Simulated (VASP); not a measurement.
# CNH₃: constrained molecular dynamics against held coordinates

CNH₃, molecule in box, 5 atoms in the cell. PBE, constrained or biased molecular dynamics; PAW potentials C, N, H (PBE set).

| Held coordinates | MD steps done | Largest error of a constraint | Time (s) |
|---|---|---|---|
| R 1 4 | 40 | 0.00000500 | 164 |
| R 1 2 | 40 | 0.00000500 | 194 |
| A 4 1 2 | 40 | 0.00000490 | 214 |
| M 1 4 2 | 40 | 0.00000500 | 168 |
| P 1 4 1 2 | 40 | 0.00000490 | 164 |
| W 1 4 1.31 9 14 | 40 | 0.00000500 | 148 |
| cX 1 | 40 | 0.00000480 | 170 |
| X 4 | 40 | 0.00000470 | 138 |
| difference of two bonds | 40 | 0.00000500 | 140 |
| norm of two bonds | 40 | 0.00000490 | 205 |
| coordination number | 40 | 0.00000500 | 226 |

Limits: the run is only 0.04 ps long, so its averages are rough.

## Input of the first row

INCAR:
```
SYSTEM = H3CN
  PREC = Normal
  EDIFF = 1E-5
  LREAL = .FALSE.
  ALGO = Normal
  NELMIN = 4
  ISYM = 0
  LWAVE = .FALSE.
  LCHARG = .FALSE.
  IBRION = 0
  ISIF = 2
  TEBEG = 350
  POTIM = 1.0
  RANDOM_SEED = 781472 0 0
  ENCUT = 400
  ISMEAR = 0
  SIGMA = 0.02
  MDALGO = 2
  SMASS = 0
  LBLUEOUT = .TRUE.
  NSW = 40
```

KPOINTS:
```
k-points
0
Gamma
  1 1 1
```

ICONST:
```
R 1 4 0
R 1 2 7
A 4 1 2 7
M 1 4 2 7
P 1 4 1 2 7
W 1 4 1.31 9 14 7
cX 1 7
X 4 7
```

POSCAR:
```
H3CN
1.0
    8.0000000000      0.0000000000      0.0000000000
    0.0000000000      9.0000000000      0.0000000000
    0.0000000000      0.0000000000      7.5000000000
C N H
1 1 3
Direct
    0.5245374900      0.4496722300      0.4972800000
    0.6070875000      0.5653166700      0.4620933300
    0.3929125000      0.4481055600      0.5379066700
    0.5863750000      0.3418500000      0.4873866700
    0.5350250000      0.6581500000      0.4764000000
```

Commands:
```
cat potpaw_PBE.64/C/POTCAR potpaw_PBE.64/N/POTCAR potpaw_PBE.64/H/POTCAR > POTCAR
mpirun -np 1 vasp_gam > vasp.out
```

ICONST of row 11:
```
R 1 4 0
R 1 2 0
D 1.3 1.3 0
```

VASP 6.6.1 took 164 s on 1 core (AMD EPYC 7R43 (Zen 3)), a shared host.
